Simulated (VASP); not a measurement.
OSZICAR of a VASP run on CaZn2P2 (space group P-3m1):

**OSZICAR**
```
       N       E                     dE             d eps       ncg     rms          rms(c)
DAV:   1     0.234823292519E+03    0.23482E+03   -0.15450E+04  1820   0.132E+03
DAV:   2    -0.570558059625E+01   -0.24053E+03   -0.23653E+03  1874   0.327E+02
DAV:   3    -0.213239450201E+02   -0.15618E+02   -0.15450E+02  2316   0.901E+01
DAV:   4    -0.218305856683E+02   -0.50664E+00   -0.50574E+00  3118   0.126E+01
DAV:   5    -0.218355055308E+02   -0.49199E-02   -0.49175E-02  2440   0.121E+00    0.844E+00
DAV:   6    -0.203759866267E+02    0.14595E+01   -0.70726E+00  2316   0.560E+01    0.701E+00
DAV:   7    -0.204008319134E+02   -0.24845E-01   -0.24098E+00  1958   0.112E+01    0.364E+00
DAV:   8    -0.203895966563E+02    0.11235E-01   -0.85970E-02  2756   0.322E+00    0.125E+00
DAV:   9    -0.203870123540E+02    0.25843E-02   -0.22567E-02  2308   0.228E+00    0.171E-01
DAV:  10    -0.203871029133E+02   -0.90559E-04   -0.16702E-03  2256   0.323E-01    0.133E-01
DAV:  11    -0.203871663410E+02   -0.63428E-04   -0.46883E-04  2964   0.200E-01    0.475E-02
DAV:  12    -0.203871895454E+02   -0.23204E-04   -0.98570E-05  2338   0.808E-02    0.144E-02
DAV:  13    -0.203871863742E+02    0.31712E-05   -0.22424E-05  2508   0.464E-02    0.364E-03
DAV:  14    -0.203871870121E+02   -0.63783E-06   -0.50473E-06  2266   0.136E-02
   1 F= -.20387187E+02 E0= -.20387181E+02  d E =-.118427E-04
```

### Question
Which electronic solver shows in the log?

### Answer
It is blocked Davidson (ALGO = Normal, or the opening steps of other solvers). The INCAR had ALGO = Normal.

### Question
Can the final energy be trusted as converged?

### Answer
Self-consistency was reached. It stopped with EDIFF = 1E-6, NELM = 100 (PBEsol GGA, plane waves, VASP's PBE PAW potentials (set 64)).

The structure comes from a computed database's CaZn2P2 entry; how it stands against other phases isn't given here. The cell was not relaxed at this level. The run is one of a series of settings (GGA = PS, POTCAR Ca_sv Zn P (PBE.64 set) against the base run), some of them coarse on purpose.
